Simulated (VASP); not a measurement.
# AcN (Pm-3m) in VASP: notebook, part 2 of 2

VASP 6.6.1.

## (4) Single point, PBE (17.27 Å³/atom)

This run uses another cell than the first one, of 17.27 Å³/atom.

INCAR reads:

```
PREC = Accurate
ENCUT = 600
EDIFF = 1E-6
ISMEAR = 0
SIGMA = 0.05
LREAL = F
LASPH = T
NELM = 200
ALGO = Normal
ISIF = 2
LWAVE = F
LCHARG = F
GGA = PE
NBANDS = 15
GGA_COMPAT = F
LMAXMIX = 6
```

KPOINTS reads:

```
Automatic mesh
0
Gamma
  10 10 10
```

POSCAR reads:

```
AcN
1.0
    3.2568294561      0.0000000000      0.0000000000
    0.0000000000      3.2568294561      0.0000000000
    0.0000000000      0.0000000000      3.2568294561
Ac N
1 1
Direct
    0.0000000000      0.0000000000      0.0000000000
    0.5000000000      0.5000000000      0.5000000000
```

Potentials or basis: VASP PAW PBE potentials, release 64 (Ac, N).

Run with:

```sh
$ cat potpaw_PBE.64/Ac/POTCAR potpaw_PBE.64/N/POTCAR > POTCAR
$ mpirun -np 1 vasp_std > vasp.out
```

OUTCAR:

```text
PREC = Accurate
   ENCUT = 600
   EDIFF = 1E-6
   ISMEAR = 0
   LREAL = F
   LASPH = T
   NELM = 200
   ISIF = 2
   GGA = PE

 ion  position               nearest neighbor table
   1  0.000  0.000  0.000-
   2  0.500  0.500  0.500-

  LATTYP: Found a simple cubic cell.
 ALAT       =     3.2568294561

  Lattice vectors:

 A1 = (   3.2568294561,   0.0000000000,   0.0000000000)
 A2 = (   0.0000000000,   3.2568294561,   0.0000000000)
 A3 = (   0.0000000000,   0.0000000000,   3.2568294561)
[... 606 lines left out ...]
      8       8.3956      2.00000
      9       9.8237      0.00000
     10      12.1640      0.00000
     11      13.5002      0.00000
     12      13.9570      0.00000
     13      14.8382      0.00000
     14      15.1618      0.00000
     15      16.0847      0.00000

 [... further k-points ...]
[... 5 lines left out ...]
  --------------------------------------------------------------------------------------
  -------------------------------------------------------------------------------------
  Total        1.0274178      1.0274178      1.0274178      0.0000000     -0.0000000      0.0000000
  in kB       47.6510667     47.6510667     47.6510667      0.0000000     -0.0000000      0.0000000
  external PRESSURE =      47.6510667 kB  Pullay stress =       0.0000000 kB

 VOLUME and BASIS-vectors are now :
 -----------------------------------------------------------------------------
  energy-cutoff  :      600.00
  volume of cell :       34.54
      direct lattice vectors                 reciprocal lattice vectors
     3.256829456  0.000000000  0.000000000     0.307047088  0.000000000  0.000000000
     0.000000000  3.256829456  0.000000000     0.000000000  0.307047088  0.000000000
     0.000000000  0.000000000  3.256829456     0.000000000  0.000000000  0.307047088

 POSITION                                       TOTAL-FORCE (eV/Angst)
 -----------------------------------------------------------------------------------
      0.00000      0.00000      0.00000         0.000000      0.000000      0.000000
      1.62841      1.62841      1.62841         0.000000      0.000000      0.000000
 -----------------------------------------------------------------------------------
    total drift:                                0.000000      0.000000      0.000000

  FREE ENERGIE OF THE ION-ELECTRON SYSTEM (eV)
  ---------------------------------------------------
  free  energy   TOTEN  =       -13.3352818511 eV

  energy  without entropy=      -13.3348707453  energy(sigma->0) =      -13.33507630
```

OSZICAR:

```text
N       E                     dE             d eps       ncg     rms          rms(c)
DAV:   1     0.139364276309E+03    0.13936E+03   -0.74902E+03  1680   0.118E+03
DAV:   2    -0.193077688255E-01   -0.13938E+03   -0.12994E+03  1815   0.266E+02
DAV:   3    -0.151411456630E+02   -0.15122E+02   -0.13844E+02  2718   0.878E+01
DAV:   4    -0.156927620428E+02   -0.55162E+00   -0.54947E+00  2416   0.172E+01
DAV:   5    -0.157068120021E+02   -0.14050E-01   -0.14043E-01  2577   0.224E+00    0.178E+01
DAV:   6    -0.134928025800E+02    0.22140E+01   -0.11543E+01  2733   0.220E+01    0.150E+01
DAV:   7    -0.133681213531E+02    0.12468E+00   -0.15183E+00  2520   0.928E+00    0.942E+00
DAV:   8    -0.133510091488E+02    0.17112E-01   -0.27663E-01  2036   0.355E+00    0.129E+00
DAV:   9    -0.133350614220E+02    0.15948E-01   -0.63757E-02  2826   0.180E+00    0.283E-01
DAV:  10    -0.133353596571E+02   -0.29824E-03   -0.34591E-03  2349   0.517E-01    0.111E-01
DAV:  11    -0.133352827969E+02    0.76860E-04   -0.62779E-04  2517   0.182E-01    0.219E-02
DAV:  12    -0.133352820683E+02    0.72866E-06   -0.44852E-05  2173   0.571E-02    0.136E-02
DAV:  13    -0.133352818511E+02    0.21718E-06   -0.37487E-06  2402   0.153E-02
   1 F= -.13335282E+02 E0= -.13335076E+02  d E =-.411106E-03
```

Run time: 20 s. Hardware: 1 thread of Intel Xeon Platinum 8488C (Sapphire Rapids), shared host; peak memory 0.2 GiB.

What came out:

| Property | Result |
| --- | --- |
| Free energy | -13.3353 eV |
| Pressure | 4.8 GPa |
| Band gap on the k mesh | zero (bands 8 and 9 overlap by 0.28 eV) |

Caveat: the cell stands under pressure; spin-orbit coupling is left out, which moves the levels of the heavy elements.

## (5) Single point, PBE (17.00 Å³/atom)

This run uses another cell than the first one, of 17.00 Å³/atom.

INCAR reads:

```
PREC     = Accurate       # precision mode
ENCUT    = 600            # plane-wave cutoff, eV
EDIFF    = 1E-6           # SCF threshold, eV
ISMEAR   = 0              # smearing method
SIGMA    = 0.05           # smearing width, eV
LREAL    = F              # projectors in reciprocal space
LASPH    = T              # aspherical terms in the spheres
NELM     = 200            # most SCF steps
ALGO     = Normal         # electronic algorithm
ISIF     = 2              # what is computed and relaxed
LWAVE    = F              # write WAVECAR
LCHARG   = F              # write CHGCAR
GGA      = PE             # functional
NBANDS   = 15             # bands
GGA_COMPAT= F            
LMAXMIX  = 6              # l up to which the mixer works
```

KPOINTS reads:

```
regular mesh
0
Gamma
  10 10 10
```

POSCAR reads:

```
AcN
1.0
    3.2397776806      0.0000000000      0.0000000000
    0.0000000000      3.2397776806      0.0000000000
    0.0000000000      0.0000000000      3.2397776806
Ac N
1 1
Direct
    0.0000000000      0.0000000000      0.0000000000
    0.5000000000      0.5000000000      0.5000000000
```

Run with:

```sh
$ cat potpaw_PBE.64/Ac/POTCAR potpaw_PBE.64/N/POTCAR > POTCAR
$ mpirun -np 1 vasp_std > vasp.out
```

Wall time 20 s (1 thread of Intel Xeon Platinum 8488C (Sapphire Rapids), shared host); peak memory 0.2 GiB.

It converged, with:

* Free energy: -13.3153 eV
* Pressure: 6.8 GPa
* Band gap on the k mesh: zero (bands 8 and 9 overlap by 0.30 eV)

Levels at points of the mesh, in eV from the Fermi level:
```csv
k point,band 5,band 6,band 7,band 8,band 9,band 10,band 11,band 12
"(0.00, 0.00, 0.00)",-12.63,-0.46,-0.46,0.16,0.16,0.16,4.41,5.76
"(0.50, 0.00, 0.00)",-10.20,-3.80,-1.14,-1.14,0.80,3.47,5.18,6.15
"(0.50, 0.50, 0.00)",-12.13,-0.94,-0.94,-0.46,1.51,2.91,5.41,5.41
"(0.50, 0.50, 0.50)",-11.60,-4.32,-4.32,-4.32,6.38,6.38,6.38,7.16
```

Caveat: the cell stands under pressure; spin-orbit coupling is left out, which moves the levels of the heavy elements.

## (6) The runs side by side

```tsv
cell	k mesh	gap on the mesh (eV)	pressure (GPa)
a = 3.299 Å, 2 atoms	6 × 6 × 6	none	0.0
a = 3.464 Å, 2 atoms	6 × 6 × 6	none	-11.5
a = 3.257 Å, 2 atoms	10 × 10 × 10	none	4.8
a = 3.240 Å, 2 atoms	10 × 10 × 10	none	6.8
```

Alike in all rows: task single point; level PBE; potentials or basis VASP PAW PBE potentials, release 64 (Ac, N); no spin polarisation; cutoff (eV) 600; smearing gaussian 0.05 eV.

Caveats: spin-orbit coupling is left out, which moves the levels of the heavy elements; the cell stands under pressure (at least some runs); the cell stands under tension (at least some runs).

Total energies depend on the potentials used, so only differences within one code and one set of settings carry meaning.
